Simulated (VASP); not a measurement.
These are PBE0 hybrid, VASP's PBE PAW potentials (set 64) (plane waves; VASP) values and carry that method's errors.

A VASP calculation is set up with these files.

INCAR:
```
AEXX=0.25
ALGO=Normal
EDIFF=1E-6
ENCUT=400
GGA=PE
HFRCUT=-1
ISIF=2
ISMEAR=0
ISYM=3
LASPH=.TRUE.
LCHARG=.FALSE.
LHFCALC=.TRUE.
LREAL=.FALSE.
LWAVE=.FALSE.
NELM=100
PREC=Accurate
PRECFOCK=Fast
SIGMA=0.01
SYSTEM=SiO2
```

File POSCAR:
```
SiO2
1
    4.2699990000     0.0000000000     0.0000000000
    0.0000000000     4.2699990000     0.0000000000
    0.0000000000     0.0000000000     2.7169230000
Si O
2 4
Direct
  0.5000000000   0.5000000000   0.5000000000
  0.0000000000   0.0000000000   0.0000000000
  0.6931600000   0.6931600000   0.0000000000
  0.3068400000   0.3068400000   0.0000000000
  0.8068400000   0.1931600000   0.5000000000
  0.1931600000   0.8068400000   0.5000000000
```

File KPOINTS:
```
Automatic mesh
0
Gamma
4 4 7
0 0 0
```

POTCAR, in this order: Si O (PBE.64 set). Program: vasp_std.

What VASP printed:

### OSZICAR
```
       N       E                     dE             d eps       ncg     rms          rms(c)
DAV:   1    -0.271647646152E+03   -0.27165E+03   -0.15585E+04   976   0.124E+03
DAV:   2    -0.457214998893E+03   -0.18557E+03   -0.17895E+03  1324   0.289E+02
DAV:   3    -0.463677986024E+03   -0.64630E+01   -0.64416E+01  1148   0.588E+01
DAV:   4    -0.463729567797E+03   -0.51582E-01   -0.51512E-01  1136   0.602E+00
DAV:   5    -0.660132424159E+02    0.39772E+03   -0.33728E+00  1040   0.164E+01    0.187E+01
DAV:   6    -0.598957277366E+02    0.61175E+01   -0.16813E+01  1048   0.310E+01    0.107E+01
DAV:   7    -0.604569254713E+02   -0.56120E+00   -0.33807E+00  1084   0.125E+01    0.510E+00
DAV:   8    -0.604563907042E+02    0.53477E-03   -0.58483E-02  1124   0.204E+00    0.256E+00
DAV:   9    -0.604275133431E+02    0.28877E-01   -0.69696E-02  1100   0.224E+00    0.120E+00
DAV:  10    -0.604276105242E+02   -0.97181E-04   -0.12845E-02  1104   0.944E-01    0.657E-01
DAV:  11    -0.604269710745E+02    0.63945E-03   -0.39543E-04  1112   0.216E-01    0.391E-01
DAV:  12    -0.604267482397E+02    0.22283E-03   -0.45766E-04  1100   0.172E-01    0.232E-01
DAV:  13    -0.604267554759E+02   -0.72363E-05   -0.11848E-04  1108   0.949E-02    0.140E-01
DAV:  14    -0.604267710018E+02   -0.15526E-04   -0.24824E-05  1108   0.553E-02    0.853E-02
DAV:  15    -0.604267823317E+02   -0.11330E-04   -0.10774E-05  1104   0.380E-02    0.524E-02
DAV:  16    -0.604267890684E+02   -0.67366E-05   -0.41624E-06  1064   0.234E-02    0.328E-02
DAV:  17    -0.604267924964E+02   -0.34280E-05   -0.15830E-06   684   0.144E-02    0.206E-02
DAV:  18    -0.604267941459E+02   -0.16495E-05   -0.81546E-07   628   0.106E-02    0.133E-02
DAV:  19    -0.604267949129E+02   -0.76701E-06   -0.29338E-07   572   0.624E-03
   1 F= -.60426795E+02 E0= -.60426795E+02  d E =-.213656E-26
```

**OUTCAR**
```
------------------------ aborting loop because EDIFF is reached ----------------------------------------
  FORCE on cell =-STRESS in cart. coord.  units (eV):
  Direction    XX          YY          ZZ          XY          YZ          ZX
  --------------------------------------------------------------------------------------
  Total       -7.6569215     -7.6569215     -8.7851625      0.0000000      0.0000000      0.0000000
  in kB     -247.6463307   -247.6463307   -284.1368124      0.0000000      0.0000000      0.0000000
  external PRESSURE =    -259.8098246 kB  Pullay stress =       0.0000000 kB
  volume of cell :       49.54
      direct lattice vectors                 reciprocal lattice vectors
     4.269999000  0.000000000  0.000000000     0.234192092  0.000000000  0.000000000
     0.000000000  4.269999000  0.000000000     0.000000000  0.234192092  0.000000000
     0.000000000  0.000000000  2.716923000     0.000000000  0.000000000  0.368063431
 POSITION                                       TOTAL-FORCE (eV/Angst)
 -----------------------------------------------------------------------------------
      2.13500      2.13500      1.35846         0.000000      0.000000      0.000000
      0.00000      0.00000      0.00000         0.000000      0.000000      0.000000
      2.95979      2.95979      0.00000        -0.252467     -0.252467     -0.000000
      1.31021      1.31021      0.00000         0.252467      0.252467      0.000000
      3.44521      0.82479      1.35846         0.252467     -0.252467      0.000000
      0.82479      3.44521      1.35846        -0.252467      0.252467      0.000000
 -----------------------------------------------------------------------------------
    total drift:                                0.000000      0.000000     -0.000000
  FREE ENERGIE OF THE ION-ELECTRON SYSTEM (eV)
  ---------------------------------------------------
  free  energy   TOTEN  =       -60.4267949129 eV

  energy  without entropy=      -60.4267949129  energy(sigma->0) =      -60.42679491

  exchange ACFDT corr.  =         0.00000000  see jH, gK, PRB 81, 115126
```
(Selected blocks of OUTCAR.)

OUTCAR:
```
 val. band max:        5.6004263334   @ k =   0.0000   0.0000   0.0000

 cond. band min:      12.9758422938   @ k =   0.0000   0.0000   0.0000


 Fermi energy:         5.6721999830

 k-point     1 :       0.0000    0.0000    0.0000
  band No.  band energies     occupation
      1     -17.9742      2.00000
      2     -14.4763      2.00000
      3     -14.4763      2.00000
      4     -14.2704      2.00000
      5      -5.3738      2.00000
      6      -0.7252      2.00000
      7      -0.7252      2.00000
      8      -0.4993      2.00000
      9       0.3764      2.00000
     10       0.7520      2.00000
     11       2.7296      2.00000
     12       2.7296      2.00000
     13       3.2375      2.00000
     14       4.8327      2.00000
     15       4.8327      2.00000
     16       5.6004      2.00000
     17      12.9758      0.00000
     18      14.8854      0.00000
     19      16.5071      0.00000
     20      16.5071      0.00000

 k-point     2 :       0.2500    0.0000    0.0000
  band No.  band energies     occupation
      1     -17.6553      2.00000
      2     -15.5215      2.00000
      3     -14.3259      2.00000
      4     -13.8559      2.00000
      5      -4.8998      2.00000
      6      -2.0470      2.00000
      7      -0.4292      2.00000
      8       0.4744      2.00000
      9       0.6255      2.00000
     10       1.6672      2.00000
     11       2.1772      2.00000
     12       2.8628      2.00000
     13       3.3292      2.00000
     14       3.5939      2.00000
     15       4.7165      2.00000
     16       5.1562      2.00000
     17      13.9600      0.00000
     18      15.3512      0.00000
     19      16.6559      0.00000
     20      16.7267      0.00000

 k-point     3 :       0.5000    0.0000    0.0000
  band No.  band energies     occupation
      1     -16.7641      2.00000
      2     -16.7641      2.00000
      3     -13.9974      2.00000
      4     -13.9974      2.00000
      5      -3.6987      2.00000
...
```

At this cut-off the stress carries a Pulay error, which pulls relaxed volumes low.

The structure is rutile-type SiO2 (stishovite), from a computed database's entry with the cell scaled; how it stands against other phases isn't given here. The cell was not relaxed at this level and is stretched, which accounts for a large part of the negative pressure. The run is one of a series of settings (KPOINTS 4×4×7 Γ-centred mesh against the base run), some of them coarse on purpose.
